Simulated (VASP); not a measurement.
Output of a VASP run:

File OSZICAR:
```
       N       E                     dE             d eps       ncg     rms          rms(c)
DAV:   1     0.173367230774E+03    0.17337E+03   -0.97361E+03  1600   0.118E+03
DAV:   2    -0.911662631406E+01   -0.18248E+03   -0.18056E+03  1816   0.338E+02
DAV:   3    -0.255064295145E+02   -0.16390E+02   -0.16027E+02  2488   0.971E+01
DAV:   4    -0.259268117663E+02   -0.42038E+00   -0.41964E+00  2112   0.154E+01
DAV:   5    -0.259459177230E+02   -0.19106E-01   -0.19105E-01  2560   0.278E+00    0.144E+01
DAV:   6    -0.231380022466E+02    0.28079E+01   -0.35337E+01  2112   0.506E+01    0.994E+00
DAV:   7    -0.225590700616E+02    0.57893E+00   -0.15306E+01  2248   0.280E+01    0.498E+00
DAV:   8    -0.224205793616E+02    0.13849E+00   -0.34980E+00  2040   0.148E+01    0.267E+00
DAV:   9    -0.223517240724E+02    0.68855E-01   -0.62346E-01  2112   0.644E+00    0.543E-01
DAV:  10    -0.223533403958E+02   -0.16163E-02   -0.13470E-02  1744   0.103E+00    0.238E-01
DAV:  11    -0.223542713013E+02   -0.93091E-03   -0.86276E-03  2544   0.618E-01    0.229E-01
DAV:  12    -0.223533816928E+02    0.88961E-03   -0.10833E-02  2376   0.733E-01    0.675E-02
DAV:  13    -0.223533458645E+02    0.35828E-04   -0.88985E-04  2096   0.225E-01    0.293E-02
DAV:  14    -0.223533411738E+02    0.46907E-05   -0.35003E-05  2088   0.510E-02    0.903E-03
DAV:  15    -0.223533409097E+02    0.26404E-06   -0.22844E-06  1528   0.109E-02
   1 F= -.22353341E+02 E0= -.22352961E+02  d E =-.759795E-03
```

**OUTCAR**
```
------------------------ aborting loop because EDIFF is reached ----------------------------------------
  FORCE on cell =-STRESS in cart. coord.  units (eV):
  Direction    XX          YY          ZZ          XY          YZ          ZX
  --------------------------------------------------------------------------------------
  Total       -5.2546108     -5.2546122     -5.7951057      0.0000000      0.0000000     -0.0000000
  in kB     -146.6684961   -146.6685332   -161.7549753      0.0000000      0.0000000     -0.0000000
  external PRESSURE =    -151.6973349 kB  Pullay stress =       0.0000000 kB
  volume of cell :       57.40
      direct lattice vectors                 reciprocal lattice vectors
     1.705000000 -2.953147000  0.000000000     0.293255132 -0.169310908  0.000000000
     1.705000000  2.953147000  0.000000000     0.293255132  0.169310908  0.000000000
     0.000000000  0.000000000  5.700000000     0.000000000  0.000000000  0.175438596
  FREE ENERGIE OF THE ION-ELECTRON SYSTEM (eV)
  ---------------------------------------------------
  free  energy   TOTEN  =       -22.3533409097 eV

  energy  without entropy=      -22.3525811148  energy(sigma->0) =      -22.35296101
```
(Selected blocks of OUTCAR.)

POSCAR:
```
TiS2
1
    1.7050000000    -2.9531470000     0.0000000000
    1.7050000000     2.9531470000     0.0000000000
    0.0000000000     0.0000000000     5.7000000000
Ti S
1 2
Direct
  0.0000000000   0.0000000000   0.0000000000
  0.3333330000   0.6666670000   0.2500000000
  0.6666670000   0.3333330000   0.7500000000
```

Task: Write an INCAR and KPOINTS that could have produced this output.

Result: One answer among several that fit: the input of the run itself, PBE GGA, plane waves, VASP's PBE PAW potentials (set 64).

**INCAR**
```
ALGO  =  Normal
EDIFF  =  1E-6
ENCUT  =  400
GGA  =  PE
ISIF  =  2
ISMEAR  =  0
LASPH  =  T
LCHARG  =  F
LMAXMIX  =  4
LREAL  =  F
LWAVE  =  F
NELECT  =  23.5
NELM  =  100
PREC  =  Accurate
SIGMA  =  0.05
SYSTEM  =  TiS2
```

File KPOINTS:
```
K-points
0
G
  9 9 5
```

POTCAR, in this order: Ti_sv S (PBE.64 set). Program: vasp_std.

The cell is charged, with a uniform compensating background.

The compound is TiS2 in the 1T layered structure. The cell was not relaxed at this level. The run is one of a series of settings (ISMEAR = 0, NELECT = 23.5, SIGMA = 0.05 against the base run), some of them coarse on purpose.
